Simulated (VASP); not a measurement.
Output of a VASP run:

OSZICAR:
```
       N       E                     dE             d eps       ncg     rms          rms(c)
DAV:   1     0.889591780011E+02    0.88959E+02   -0.91659E+03  2288   0.152E+03
DAV:   2    -0.220922892939E+02   -0.11105E+03   -0.10658E+03  2653   0.346E+02
DAV:   3    -0.256344291581E+02   -0.35421E+01   -0.34786E+01  2925   0.545E+01
DAV:   4    -0.256843273030E+02   -0.49898E-01   -0.49748E-01  2702   0.598E+00
DAV:   5    -0.256850823577E+02   -0.75505E-03   -0.75408E-03  2897   0.609E-01    0.244E+01
DAV:   6    -0.222849991613E+02    0.34001E+01   -0.16510E+01  2500   0.320E+01    0.931E+00
DAV:   7    -0.222252013613E+02    0.59798E-01   -0.35185E-01  2535   0.531E+00    0.574E+00
DAV:   8    -0.222007866624E+02    0.24415E-01   -0.73807E-02  2473   0.264E+00    0.419E-01
DAV:   9    -0.221994737619E+02    0.13129E-02   -0.12091E-02  2611   0.723E-01    0.214E-01
DAV:  10    -0.221991915147E+02    0.28225E-03   -0.19794E-03  2579   0.403E-01    0.317E-02
DAV:  11    -0.221991770734E+02    0.14441E-04   -0.69032E-05  2683   0.915E-02    0.185E-02
DAV:  12    -0.221991747127E+02    0.23607E-05   -0.89947E-06  2708   0.311E-02    0.910E-03
DAV:  13    -0.221991743629E+02    0.34984E-06   -0.36966E-07  1240   0.784E-03
   1 F= -.22199174E+02 E0= -.22198987E+02  d E =-.221992E+02
```

**OUTCAR**
```
------------------------ aborting loop because EDIFF is reached ----------------------------------------
  FORCE on cell =-STRESS in cart. coord.  units (eV):
  Direction    XX          YY          ZZ          XY          YZ          ZX
  --------------------------------------------------------------------------------------
  Total       -0.0107658     -0.0107658     -0.0107658      0.0000000     -0.0000000      0.0000000
  in kB       -0.7680619     -0.7680619     -0.7680619      0.0000000     -0.0000000      0.0000000
  external PRESSURE =      -0.7680619 kB  Pullay stress =       0.0000000 kB
  volume of cell :       22.46
      direct lattice vectors                 reciprocal lattice vectors
     0.000000000  2.239288088  2.239288088    -0.223285250  0.223285250  0.223285250
     2.239288088  0.000000000  2.239288088     0.223285250 -0.223285250  0.223285250
     2.239288088  2.239288088  0.000000000     0.223285250  0.223285250 -0.223285250
  FREE ENERGIE OF THE ION-ELECTRON SYSTEM (eV)
  ---------------------------------------------------
  free  energy   TOTEN  =       -22.1991743629 eV

  energy  without entropy=      -22.1986128419  energy(sigma->0) =      -22.19898719

 reached required accuracy - stopping structural energy minimisation
```
(Selected blocks of OUTCAR.)

**POSCAR**
```
TaC
1
    0.0000000000     2.2392880878     2.2392880878
    2.2392880878     0.0000000000     2.2392880878
    2.2392880878     2.2392880878     0.0000000000
Ta C
1 1
Direct
  0.0000000000   0.0000000000   0.0000000000
  0.5000000000   0.5000000000   0.5000000000
```

**Question.** Reconstruct the remaining input files.

**Answer.** One answer among several that fit: the input of the run itself, PBE GGA, plane waves, VASP's PBE PAW potentials (set 64).

**KPOINTS**
```
kpoints
0
gamma
  14 14 14
```

INCAR:
```
SYSTEM = TaC
PREC = Accurate
ENCUT = 620
EDIFF = 1E-6
NELM = 100
ALGO = Normal
LREAL = .FALSE.
LASPH = .TRUE.
ISMEAR = 1
SIGMA = 0.1
GGA = PE
LMAXMIX = 6
LWAVE = .FALSE.
LCHARG = .FALSE.
IBRION = 2
ISIF = 3
NSW = 40
EDIFFG = -0.02
```

POTCAR, in this order: Ta_pv C (PBE.64 set). Program: vasp_std.

The compound is TaC in the rock salt structure. It was relaxed first. The electron count is odd and the run is not spin-polarised, which forces a metal.
